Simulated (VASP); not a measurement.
VASP runs on FePt (L1_0) share one base input (PBE GGA, plane waves, VASP's PBE PAW potentials (set 64)) and change the settings named in each case.

INCAR:
```
SYSTEM = FePt
PREC = Accurate; ENCUT = 400; LREAL = F
LASPH = T
EDIFF = 1E-6; NELM = 100; ALGO = Normal
LMAXMIX = 6
ISMEAR = 1; SIGMA = 0.1
GGA = PE
MAGMOM = 3.0 0.0
ISPIN = 2
ISIF = 2
LWAVE = F; LCHARG = F; LORBIT = 10
```

POSCAR:
```
FePt
1
    2.7274710000     0.0000000000     0.0000000000
    0.0000000000     2.7940870000     0.0000000000
    0.0000000000     0.0000000000     3.6769520000
Fe Pt
1 1
Direct
  0.0000000000   0.0000000000   0.0000000000
  0.5282590000   0.5000000000   0.5000000000
```

### KPOINTS
```
Automatic mesh
0
Gamma
12 12 9
0 0 0
```

POTCAR, in this order: Fe Pt (PBE.64 set). Program: vasp_std.

| change | E(σ→0) (eV/atom) | pressure (GPa) | largest force (eV/Å) | moment (μB) | −TS (eV) |
|---|---|---|---|---|---|
| base run | -7.3876 | 0.20 | 0.320 | 3.35 | -0.0008 |
| LDAU = .TRUE., LDAUJ = 0 0, LDAUL = 2 -1, LDAUTYPE = 2, LDAUU = 1.0 0 | -7.0374 | 2.40 | 0.334 | 3.49 | -0.0009 |
| LDAU = .TRUE., LDAUJ = 0 0, LDAUL = 2 -1, LDAUTYPE = 2, LDAUU = 2.0 0 | -6.7161 | [?] | [?] | [?] | -0.0001 |
| LDAU = .TRUE., LDAUJ = 0 0, LDAUL = 2 -1, LDAUTYPE = 2, LDAUU = 3.0 0 | -6.4207 | 6.35 | 0.356 | 3.63 | -0.0002 |
| LDAU = .TRUE., LDAUJ = 0 0, LDAUL = 2 -1, LDAUTYPE = 2, LDAUU = 4.0 0 | -6.1748 | 11.37 | 0.378 | 3.62 | 0.0000 |
| LDAU = .TRUE., LDAUJ = 0 0, LDAUL = 2 -1, LDAUTYPE = 2, LDAUU = 6.0 0 | -5.6035 | 9.93 | 0.385 | 3.91 | 0.0005 |
| LDAU = .TRUE., LDAUJ = 0 0, LDAUL = 2 -1, LDAUTYPE = 2, LDAUU = 8.0 0 | -5.1580 | 10.88 | 0.369 | 4.02 | 0.0001 |
| LDAU = .TRUE., LDAUJ = 0 0, LDAUL = 2 -1, LDAUTYPE = 2, LDAUU = 5.0 0, LMAXMIX = 2 | -5.9965 | 15.07 | 0.370 | 3.68 | -0.0008 |

Task: Fill in the missing entries.

Result: 
- LDAU = .TRUE., LDAUJ = 0 0, LDAUL = 2 -1, LDAUTYPE = 2, LDAUU = 2.0 0, pressure (GPa): 4.36
- LDAU = .TRUE., LDAUJ = 0 0, LDAUL = 2 -1, LDAUTYPE = 2, LDAUU = 2.0 0, largest force (eV/Å): 0.345
- LDAU = .TRUE., LDAUJ = 0 0, LDAUL = 2 -1, LDAUTYPE = 2, LDAUU = 2.0 0, moment (μB): 3.60

Energies of different potentials or functionals have different zeros. Unless said otherwise, spin-orbit coupling is left out, though it shifts the bands of the heavy elements here.

Left out are runs that ran out of time, are held back, or changed the cell or the kind of run, fixed moments of cells without a moment, rows past the twelfth, gaps on odd meshes, pressures of charged cells and columns that move by less than the noise.

The compound is FePt in the L1_0 structure. The cell was not relaxed at this level, it is distorted from the ideal structure. The spin order is the one that the start imposed; others were not tried in this run. The runs with a U don't all follow one electronic state. The energy rises faster from U = 5 to 6 eV than from 4 to 5 eV, which a ground state can't do, so the runs at 6 and 8 eV ended in a higher state. The uneven pressures and moments at large U are therefore no smooth effect of U. With Methfessel-Paxton smearing (ISMEAR = 1), −TS is a small smearing term that can take either sign, not a physical entropy.
